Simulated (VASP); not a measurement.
**VASP inputs for LuBi (zincblende)**

INCAR

```
LREAL = .FALSE.
LCHARG = .TRUE.
SIGMA = 0.02
GGA = PE
NSW = 0
LELF = .TRUE.
ENCUT = 520
EDIFF = 1E-7
LASPH = .TRUE.
ISMEAR = -1
LWAVE = .FALSE.
PREC = Accurate
NBANDS = 19
NELM = 120
ISIF = 2
IBRION = -1
```

KPOINTS

```
KPOINTS created by Atomic Simulation Environment
0
Gamma
6 6 6
0 0 0
```

KPOINTS_OPT

```
special points
6
Reciprocal
0.0000000000 0.0000000000 0.0000000000 1
-0.5000000000 -0.5000000000 0.0000000000 1
-0.3750000000 -0.3750000000 0.2500000000 1
-0.3750000000 0.0000000000 0.3750000000 1
0.0000000000 0.0000000000 0.5000000000 1
-0.5000000000 -0.2500000000 0.2500000000 1
```

POSCAR

```
Lu Bi
 1.0000000000000000
    -0.0000000000000000    3.4623562627262343    3.4623562627262343
     3.4623562627262343    0.0000000000000000    3.4623562627262343
     3.4623562627262343    3.4623562627262343    0.0000000000000000
 Lu  Bi
   1   1
Cartesian
  0.0000000000000000  0.0000000000000000 -0.0000000000000000
  1.7311781313631172  1.7311781313631172  1.7311781313631172
```

VASP ran with the recommended PBE PAW datasets (24 valence electrons in the cell).

Estimate the main results of this run.

gap between bands v and c 1.50 eV; least direct gap 1.50 eV; pressure 0.6 GPa.

Band v is the last that the valence electrons fill when counted band by band, and c is the next. Levels in eV from the top of v:

| point | v−1 | v | c | c+1 |
| --- | --- | --- | --- | --- |
| Γ | -0.36 | -0.36 | 1.80 | 3.07 |
| X | 0.00 | 0.00 | 1.50 | 2.36 |
| K | -0.88 | -0.03 | 1.75 | 3.00 |
| L | -0.17 | -0.17 | 2.63 | 3.28 |
| W | -1.14 | -0.15 | 1.74 | 3.06 |

Run time: the PBE single point behind this (2 atoms in its input) needed 62 s on one MPI rank of Intel Xeon Platinum 8488C. The command was `mpirun -np 1 vasp_std`. The host was shared with other jobs, which can slow a run.
